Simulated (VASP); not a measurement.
Write the native input for VASP 6.6.1 that does the following.

| Item | Value |
| --- | --- |
| Task | single point |
| Functional | PBE |
| Dispersion | D3(BJ) |
| Potentials or basis | VASP PAW PBE potentials, release 64 (Ta_pv, S, Se) |
| Cutoff | 520 eV |
| k mesh | 12 × 12 × 1 |
| Occupations | gaussian, width 0.1 eV |
| Spin | no spin polarisation |
| Dipole correction | yes |
| Further INCAR settings | ALGO = Fast; EDIFF = 1e-06; NBANDS = 32 |

The structure of TaSeS lies in POSCAR:

```
TaSeS
1.0
    3.4014425588      0.0000000000      0.0000000000
   -1.7007212794      2.9457356654      0.0000000000
    0.0000000000      0.0000000000     23.9034007118
Ta S Se
2 2 2
Direct
    0.0000000000      0.0000000000      0.2595881644
    1.5000000000      1.3333333333      0.5282403296
    0.3333333333      0.6666666667      0.3222010311
    1.1666666667      0.6666666667      0.5908531963
    0.6666666667      0.3333333333      0.1882577318
    0.8333333333      1.0000000000      0.4569098969
```

The cell was built by a generator and needn't be a form met in nature.

The cell isn't the ideal one: upper layer slid by (3/6, 2/6) of the cell.

The input as run:

INCAR

```
SYSTEM = TaSeS
  PREC = Accurate
  ENCUT = 520
  EDIFF = 1E-6
  ISMEAR = 0
  SIGMA = 0.1
  LREAL = .FALSE.
  LASPH = .TRUE.
  NELM = 100
  ALGO = Fast
  ISIF = 2
  LWAVE = .FALSE.
  LCHARG = .FALSE.
  LDIPOL = .TRUE.
  IDIPOL = 3
  DIPOL = 0.5 0.5 0.391
  GGA = PE
  IVDW = 12
  NBANDS = 32
```

KPOINTS

```
regular mesh
0
G
  12 12 1
  0 0 0
```

Potentials or basis: VASP PAW PBE potentials, release 64 (Ta_pv, S, Se).

Launch:

```bash
$ cat potpaw_PBE.64/Ta_pv/POTCAR potpaw_PBE.64/S/POTCAR potpaw_PBE.64/Se/POTCAR > POTCAR
$ mpirun -np 1 vasp_std > vasp.out
```

It gave:

```json
{
 "Largest force": "0.129 eV/Å",
 "Band gap on the k mesh": "none (metal or under the smearing width)",
 "Dispersion energy per atom": "-0.351 eV"
}
```

It took 20 min on 1 thread of Intel(R) Xeon(R) Platinum 8488C (Sapphire Rapids), with other jobs on the host, peak memory 0.72 GiB.
